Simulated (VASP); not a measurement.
# Cd2SO (Cmmm) in VASP: single point with PBE

Aim: the single point of Cd2SO with PBE.

Program: VASP 6.6.1. These are calculated values, not measurements. Logs are shortened: lines on timing, memory, paths and dates and some standing lists are left out, and cuts for length are marked.

## (1) The cell of the first run

It takes space group Cmmm (No. 65, orthorhombic). The conventional cell has a = 5.062 Å, b = 5.264 Å, c = 5.033 Å, α = 90.00°, β = 90.00°, γ = 90.00°. Within 3.3 Å of O (site symmetry mmm) lie 6 Cd at 2.52 to 2.63 Å. Within 3.3 Å of Cd (site symmetry mmm) lie 2 O at 2.52 Å and 4 S at 2.53 to 2.63 Å. Cd (site symmetry mmm) has 2 S at 2.52 Å and 4 O at 2.53 to 2.63 Å within 3.3 Å. S (site symmetry mmm) has 6 Cd at 2.52 to 2.63 Å within 3.3 Å.

## (2) Single point, PBE (shear xy strain -3.9%)

Contents of INCAR:

```
ALGO = Normal
EDIFF = 1E-6
ENCUT = 600
GGA = PE
GGA_COMPAT = False
ISIF = 2
ISMEAR = -1
LASPH = True
LCHARG = True
LELF = True
LREAL = False
LVHAR = True
LWAVE = False
NBANDS = 26
NELM = 120
PREC = Accurate
SIGMA = 0.02
```

Contents of KPOINTS:

```
k-points
0
Gamma
  8 8 6
```

Contents of POSCAR:

```
Cd2SO
1.0
    3.6508323041     -0.0715563132      0.0000000000
   -0.0715563132      3.6508323041      0.0000000000
    0.0000000000      0.0000000000      5.0328770231
O Cd S
1 2 1
Direct
    0.0000000000      0.0000000000      0.0000000000
    0.0000000000      0.0000000000      0.5000000000
    0.5000000000      0.5000000000      0.0000000000
    0.5000000000      0.5000000000      0.5000000000
```

Potentials or basis: VASP PAW PBE potentials, release 64 (O, Cd, S).

The run is started by

```bash
$ cat potpaw_PBE.64/O/POTCAR potpaw_PBE.64/Cd/POTCAR potpaw_PBE.64/S/POTCAR > POTCAR
$ mpirun -np 1 vasp_std > vasp.out
```

OUTCAR:

```text
EDIFF = 1E-6
   ENCUT = 600
   GGA = PE
   ISIF = 2
   ISMEAR = -1
   LASPH = True
   LREAL = False
   NELM = 120
   PREC = Accurate

 ion  position               nearest neighbor table
   1  0.000  0.000  0.000-   2 2.52   2 2.52   3 2.53   3 2.53   3 2.63   3 2.63
   2  0.000  0.000  0.500-   1 2.52   1 2.52   4 2.53   4 2.53   4 2.63   4 2.63   3 3.57   3 3.57
                             3 3.57   3 3.57   3 3.64   3 3.64   3 3.64   3 3.64
   3  0.500  0.500  0.000-   4 2.52   4 2.52   1 2.53   1 2.53   1 2.63   1 2.63   2 3.57   2 3.57
                             2 3.57   2 3.57   2 3.64   2 3.64   2 3.64   2 3.64
   4  0.500  0.500  0.500-   3 2.52   3 2.52   2 2.53   2 2.53   2 2.63   2 2.63

  LATTYP: Found a base centered orthorhombic cell.
 ALAT       =     5.0618606498
 B/A-ratio  =     1.0399836802
 C/A-ratio  =     0.9942741160

  Lattice vectors:

 A1 = (   3.6508323041,  -0.0715563132,   0.0000000000)
 A2 = (  -0.0715563132,   3.6508323041,   0.0000000000)
 A3 = (   0.0000000000,   0.0000000000,   5.0328770231)

Analysis of symmetry for initial positions (statically):
=====================================================================
 Subroutine PRICEL returns:
 Original cell was already a primitive cell.

 Routine SETGRP: Setting up the symmetry group for a
 base centered orthorhombic supercell.

 Subroutine GETGRP returns: Found  8 space group operations
 (whereof  8 operations were pure point group operations)
 out of a pool of  8 trial point group operations.

The static configuration has the point symmetry D_2h.

Analysis of symmetry for dynamics (positions and initial velocities):
=====================================================================
 Subroutine PRICEL returns:
 Original cell was already a primitive cell.

 Routine SETGRP: Setting up the symmetry group for a
 base centered orthorhombic supercell.

 Subroutine GETGRP returns: Found  8 space group operations
 (whereof  8 operations were pure point group operations)
 out of a pool of  8 trial point group operations.

The dynamic configuration has the point symmetry D_2h.

 Subroutine INISYM returns: Found  8 space group operations
 (whereof  8 operations are pure point group operations),
 and found     1 'primitive' translations

----------------------------------------------------------------------------------------

                                     Primitive cell

  volume of cell :      67.0553

  direct lattice vectors                    reciprocal lattice vectors
     3.650832304 -0.071556313  0.000000000     0.274015409  0.005370702  0.000000000
    -0.071556313  3.650832304  0.000000000     0.005370702  0.274015409  0.000000000
     0.000000000  0.000000000  5.032877023     0.000000000  0.000000000  0.198693510

  length of vectors
     3.651533489  3.651533489  5.032877023     0.274068037  0.274068037  0.198693510

  position of ions in fractional coordinates (direct lattice)
     0.000000000  0.000000000  0.000000000
     0.000000000  0.000000000  0.500000000
     0.500000000  0.500000000  0.000000000
     0.500000000  0.500000000  0.500000000

  ion indices of the primitive-cell ions
   primitive index   ion index
                 1           1
                 2           2
                 3           3
                 4           4

----------------------------------------------------------------------------------------

 KPOINTS: k-points

Automatic generation of k-mesh.
 Grid dimensions read from file:
 generate k-points for:    8    8    6

 Generating k-lattice:

  Cartesian coordinates                     Fractional coordinates (reciprocal lattice)
     0.034251926  0.000671338  0.000000000     0.125000000  0.000000000  0.000000000
     0.000671338  0.034251926  0.000000000     0.000000000  0.125000000  0.000000000
     0.000000000  0.000000000  0.033115585     0.000000000  0.000000000  0.166666667

  Length of vectors
     0.034258505  0.034258505  0.033115585

  Shift w.r.t. Gamma in fractional coordinates (k-lattice)
     0.000000000  0.000000000  0.000000000

 Subroutine IBZKPT returns following result:
 ===========================================

 Found     84 irreducible k-points:

 Following reciprocal coordinates:
            Coordinates               Weight
  0.000000  0.000000  0.000000      1.000000
  0.125000  0.000000  0.000000      4.000000
  0.250000  0.000000  0.000000      4.000000
  0.375000 -0.000000  0.000000      4.000000
  0.500000  0.000000  0.000000      2.000000
  0.125000  0.125000  0.000000      2.000000
[... 16 lines left out ...]
  0.125000  0.000000  0.166667      8.000000
  0.250000  0.000000  0.166667      8.000000
 [... further k-points ...]
   k-points           NKPTS =     84   k-points in BZ     NKDIM =     84   number of bands    NBANDS=     26
   number of dos      NEDOS =    301   number of ions     NIONS =      4
   total plane-waves  NPLWV =  36000
   dimension x,y,z NGX =    30 NGY =   30 NGZ =   40
   dimension x,y,z NGXF=    60 NGYF=   60 NGZF=   80
   ions per type =               1   2   1
   NGX,Y,Z   is equivalent  to a cutoff of  13.66, 13.66, 13.21 a.u.
   NGXF,Y,Z  is equivalent  to a cutoff of  27.32, 27.32, 26.43 a.u.
 SYSTEM =  unknown system
   PREC   = accura    normal or accurate (medium, high low for compatibility)
   ISTART =      0    job   : 0-new  1-cont  2-samecut
   ICHARG =      2    charge: 1-file 2-atom 10-const
   ISPIN  =      1    spin polarized calculation?
   LNONCOLLINEAR =      F non collinear calculations
   LSORBIT =      F    spin-orbit coupling
   LASPH  =      T    aspherical Exc in radial PAW
   ENCUT  =  600.0 eV  44.10 Ry    6.64 a.u.   7.29  7.29 10.05*2*pi/ulx,y,z
   NELM   =    120;   NELMIN=  2; NELMDL= -5     # of ELM steps
   EDIFF  = 0.1E-05   stopping-criterion for ELM
   LREAL  =      F    real-space projection
   EDIFFG = 0.1E-04   stopping-criterion for IOM
   NSW    =      0    number of steps for IOM
   IBRION =     -1    ionic relax: 0-MD 1-quasi-New 2-CG
   NFREE  =      0    steps in history (QN), initial steepest desc. (CG)
   ISIF   =      2    stress and relaxation
   ISYM   =      2    0-nonsym 1-usesym 2-fastsym
   POTIM  = 0.5000    time-step for ionic-motion
   TEBEG  =    0.0;   TEEND  =   0.0 temperature during run
   PSTRESS=    0.0 pullay stress
   NELECT =      36.0000    total number of electrons
   NUPDOWN=      -1.0000    fix difference up-down
   EMIN   =  10.00;   EMAX   =-10.00  energy-range for DOS
   EFERMI =   0.00;   METHOD = LEGACY
   ISMEAR =    -1;   SIGMA  =   0.02  broadening in eV -4-tet -1-fermi 0-gaus
   EFERMI_NEDOS =   21; number of points for ismear=-14 and -15
   IALGO  =     38    algorithm
   IMIX   =      4    mixing-type and parameters
     AMIX     =   0.40;   BMIX     =  1.00
     AMIX_MAG =   1.60;   BMIX_MAG =  1.00
  volume/ion in A,a.u.               =      16.76       113.13
  Fermi-wavevector in a.u.,A,eV,Ry     =   1.330550  2.514375 24.087262  1.770364
  Thomas-Fermi vector in A             =   2.459629
   LORBIT       =      0    0 simple, 1 ext, 2 COOP (PROOUT), +10 PAW based schemes
   GGA     = PE    functional components
   LHFCALC =     F    Hartree Fock is set to
   AEXX    =    0.0000 exact exchange contribution
   IVDW    =     0    specifies the selected vdW correction
   LEPSILON=     F    determine dielectric tensor
   LRPA    =     F    only Hartree local field effects (RPA)
 non-spin polarized calculation
  energy-cutoff  :      600.00
  volume of cell :       67.06
 maximum number of plane-waves:      2261
 NGX is ok and might be reduce to    30
   NGX = 15   NGY = 15   NGZ = 21

 number of electron      35.9999994 magnetization

 Free energy of the ion-electron system (eV)
  ---------------------------------------------------
  ext. energy  EPLUGINS =         0.00000000
  ---------------------------------------------------
  free energy    TOTEN  =       -12.91034237 eV

  energy without entropy =      -12.91018669  energy(sigma->0) =      -12.91026453

 E-fermi :   2.8619     XC(G=0): -10.8818

 val. band max:        2.8235562165   @ k =   0.5000   0.0000   0.5000
 cond. band min:       2.8811278915   @ k =   0.0000   0.0000   0.0000
 fundamental gap:      0.0575716750
 Fermi energy:         2.8619470275

 k-point     1 :       0.0000    0.0000    0.0000
  band No.  band energies     occupation
      1     -13.2795      2.00000
      2     -10.8991      2.00000
      3      -5.2834      2.00000
      4      -5.0464      2.00000
      5      -4.9121      2.00000
      6      -4.8367      2.00000
[... 18 lines left out ...]
     25      14.0003      0.00000
     26      14.5897      0.00000

 k-point     2 :       0.1250    0.0000    0.0000
  band No.  band energies     occupation
      1     -13.2485      2.00000
      2     -10.8170      2.00000
      3      -5.2659      2.00000
      4      -5.1345      2.00000
      5      -4.9186      2.00000
      6      -4.8348      2.00000
[... 18 lines left out ...]
     25      13.5009      0.00000
     26      13.7241      0.00000

 k-point     3 :       0.2500    0.0000    0.0000
  band No.  band energies     occupation
      1     -13.1726      2.00000
      2     -10.6005      2.00000
      3      -5.3356      2.00000
      4      -5.2819      2.00000
      5      -4.9607      2.00000
      6      -4.8151      2.00000
[... 18 lines left out ...]
     25      13.0695      0.00000
     26      13.8448      0.00000

 k-point     4 :       0.3750   -0.0000    0.0000
  band No.  band energies     occupation
      1     -13.0952      2.00000
      2     -10.3501      2.00000
      3      -5.5381      2.00000
      4      -5.4186      2.00000
      5      -5.0185      2.00000
      6      -4.7656      2.00000
[... 18 lines left out ...]
     25      12.9734      0.00000
     26      13.4617      0.00000

 k-point     5 :       0.5000    0.0000    0.0000
  band No.  band energies     occupation
      1     -13.0627      2.00000
      2     -10.2331      2.00000
      3      -5.6396      2.00000
      4      -5.5002      2.00000
      5      -5.0449      2.00000
      6      -4.7537      2.00000
[... 18 lines left out ...]
     25      12.9375      0.00000
     26      13.2699      0.00000

 k-point     6 :       0.1250    0.1250    0.0000
  band No.  band energies     occupation
      1     -13.2159      2.00000
      2     -10.7264      2.00000
      3      -5.2722      2.00000
      4      -5.2408      2.00000
      5      -4.8901      2.00000
      6      -4.8752      2.00000
[... 427 lines left out ...]
 k-point    21 :       0.5000    0.5000    0.0000
  band No.  band energies     occupation
      1     -13.0586      2.00000
      2     -10.3363      2.00000
      3      -5.1377      2.00000
      4      -5.1009      2.00000
      5      -4.7422      2.00000
      6      -4.6669      2.00000
[... 18 lines left out ...]
     25      12.9623      0.00000
     26      15.1409      0.00000

 k-point    22 :       0.0000    0.0000    0.1667
  band No.  band energies     occupation
      1     -13.2554      2.00000
      2     -10.8598      2.00000
      3      -5.2766      2.00000
      4      -5.0442      2.00000
      5      -4.8928      2.00000
      6      -4.8919      2.00000
[... 18 lines left out ...]
     25      14.0433      0.00000
     26      14.4755      0.00000

 k-point    23 :       0.1250    0.0000    0.1667
  band No.  band energies     occupation
      1     -13.2256      2.00000
      2     -10.7739      2.00000
      3      -5.2625      2.00000
      4      -5.1428      2.00000
      5      -4.9543      2.00000
      6      -4.8599      2.00000
[... 18 lines left out ...]
     25      13.4305      0.00000
     26      14.1208      0.00000

 k-point    24 :       0.2500    0.0000    0.1667
  band No.  band energies     occupation
      1     -13.1526      2.00000
      2     -10.5468      2.00000
      3      -5.3536      2.00000
      4      -5.2951      2.00000
      5      -5.0317      2.00000
      6      -4.8509      2.00000
[... 18 lines left out ...]
     25      12.5251      0.00000
     26      12.9688      0.00000

 [... further k-points ...]
[... 5 lines left out ...]
  --------------------------------------------------------------------------------------
  -------------------------------------------------------------------------------------
  Total        1.5451224      1.5451224      1.6813314      0.7510251      0.0000000      0.0000000
  in kB       36.9181784     36.9181784     40.1726683     17.9445199      0.0000000      0.0000000
  external PRESSURE =      38.0030084 kB  Pullay stress =       0.0000000 kB

 VOLUME and BASIS-vectors are now :
 -----------------------------------------------------------------------------
  energy-cutoff  :      600.00
  volume of cell :       67.06
      direct lattice vectors                 reciprocal lattice vectors
     3.650832304 -0.071556313  0.000000000     0.274015409  0.005370702  0.000000000
    -0.071556313  3.650832304  0.000000000     0.005370702  0.274015409  0.000000000
     0.000000000  0.000000000  5.032877023     0.000000000  0.000000000  0.198693510

 POSITION                                       TOTAL-FORCE (eV/Angst)
 -----------------------------------------------------------------------------------
      0.00000      0.00000      0.00000        -0.000000      0.000000      0.000000
      0.00000      0.00000      2.51644        -0.000000      0.000000      0.000000
      1.78964      1.78964      0.00000         0.000000      0.000000      0.000000
      1.78964      1.78964      2.51644         0.000000     -0.000000      0.000000
 -----------------------------------------------------------------------------------
    total drift:                               -0.000000      0.000000     -0.000000

  FREE ENERGIE OF THE ION-ELECTRON SYSTEM (eV)
  ---------------------------------------------------
  free  energy   TOTEN  =       -12.9103423702 eV

  energy  without entropy=      -12.9101866879  energy(sigma->0) =      -12.91026453
```

Wall time 2 min (1 thread of Intel Xeon 8481C, shared host); peak memory 0.3 GiB.

Results:

| Item | Value |
| --- | --- |
| Free energy | -12.9103 eV |
| Pressure | 3.8 GPa |
| Band gap on the k mesh | 0.06 eV (least direct gap 0.95 eV) |

Stress tensor (GPa, compression positive):
```
3.69 1.79 0.00
1.79 3.69 0.00
0.00 0.00 4.02
```

Levels at points of the mesh, in eV from the valence-band top:
```
           k point  band 14  band 15  band 16  band 17  band 18  band 19  band 20  band 21  band 22  band 23
(0.00, 0.00, 0.00)    -2.69    -2.34    -1.10    -1.05    -0.89     0.06     1.42     6.79     8.92    10.81
(0.50, 0.00, 0.00)    -3.02    -2.91    -1.90    -0.48    -0.27     3.90     4.81     5.42     6.12     6.84
(0.50, 0.50, 0.00)    -4.83    -3.04    -1.93    -1.86    -1.80     0.35     2.07     7.21     7.50     7.88
(0.00, 0.00, 0.50)    -2.13    -2.06    -1.82    -1.34    -1.13     2.91     4.21     6.68     6.99     8.31
(0.50, 0.00, 0.50)    -4.38    -0.40    -0.29    -0.06     0.00     2.40     4.31     6.54     6.61     6.69
(0.50, 0.50, 0.50)    -4.07    -2.86    -2.53    -2.41    -2.37     2.65     5.80     5.98     6.15     7.91
```

Caveat: the cell differs from its parent crystal (shear xy strain -3.9%); the cell stands under pressure; semilocal functionals underestimate gaps, and a narrow one can read as zero. A k mesh can miss the band edges.
